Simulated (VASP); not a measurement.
Input for VASP

**INCAR**
```
SYSTEM = NaNbO3
PREC = Accurate
ENCUT = 520
EDIFF = 1E-6
NELM = 100
ALGO = Normal
LREAL = .FALSE.
LASPH = .TRUE.
ISMEAR = 0
SIGMA = 0.05
GGA = PE
LMAXMIX = 4
LWAVE = .FALSE.
LCHARG = .FALSE.
ISIF = 2
LSORBIT = .TRUE.
MAGMOM = 0 0 0 0 0 0 0 0 0 0 0 0 0 0 0
GGA_COMPAT = .FALSE.
```

POSCAR:
```
NaNbO3
1
    4.0093400000     0.0000000000     0.0000000000
    0.0000000000     4.0093400000     0.0000000000
    0.0000000000     0.0000000000     4.0093400000
Na Nb O
1 1 3
Direct
  0.0000000000   0.0000000000   0.0000000000
  0.5000000000   0.5000000000   0.5000000000
  0.5000000000   0.5000000000   0.0000000000
  0.0000000000   0.5000000000   0.5000000000
  0.5000000000   0.0000000000   0.5000000000
```

**KPOINTS**
```
Automatic mesh
0
Gamma
4 4 4
0 0 0
```

POTCAR, in this order: Na_pv Nb_sv O (PBE.64 set). Program: vasp_std.

The run wrote:

File standard output:
```
 POSCAR found type information on POSCAR NaNbO
 POSCAR found :  3 types and       5 ions
 Reading from existing POTCAR

 -----------------------------------------------------------------------------
|                                                                             |
|     EEEEEEE  RRRRRR   RRRRRR   OOOOOOO  RRRRRR      ###     ###     ###     |
|     E        R     R  R     R  O     O  R     R     ###     ###     ###     |
|     E        R     R  R     R  O     O  R     R     ###     ###     ###     |
|     EEEEE    RRRRRR   RRRRRR   O     O  RRRRRR       #       #       #      |
|     E        R   R    R   R    O     O  R   R                               |
|     E        R    R   R    R   O     O  R    R      ###     ###     ###     |
|     EEEEEEE  R     R  R     R  OOOOOOO  R     R     ###     ###     ###     |
|                                                                             |
|     ERROR: Noncollinear calculations require that VASP is compiled          |
|     without the flag -DNGXhalf and-DNGZhalf.                                |
|     You probably tried to run a noncollinear calculation                    |
|     (LNONCOLLINEAR=T) with the executable vasp_std. Use vasp_ncl            |
|     instead!                                                                |
|                                                                             |
|       ---->  I REFUSE TO CONTINUE WITH THIS SICK JOB ... BYE!!! <----       |
|                                                                             |
 -----------------------------------------------------------------------------
```

Read the log: what went wrong, and how is it fixed?

The cause: LSORBIT needs the non-collinear program vasp_ncl. VASP stops with an error: ERROR: Noncollinear calculations require that VASP is compiled without the flag -DNGXhalf and-DNGZhalf. You probably tried to run a noncollinear calculation (LNONCOLLINEAR=T) with the executable vasp_std. Use vasp_ncl instead! ----> I REFUSE TO CONTINUE WITH THIS SICK JOB ... BYE!!! <---- To mend it, run vasp_ncl.

The mended run (PBE GGA with spin-orbit coupling, plane waves, VASP's PBE PAW potentials (set 64)) converges, and its OSZICAR ends with
```
   1 F= -.38995650E+02 E0= -.38995650E+02  d E =-.969900E-29  mag=    -0.0000    -0.0000    -0.0000
```

The structure comes from a computed database's NaNbO3 entry (Pm-3m); how it stands against other phases isn't given here. The cell was not relaxed at this level.
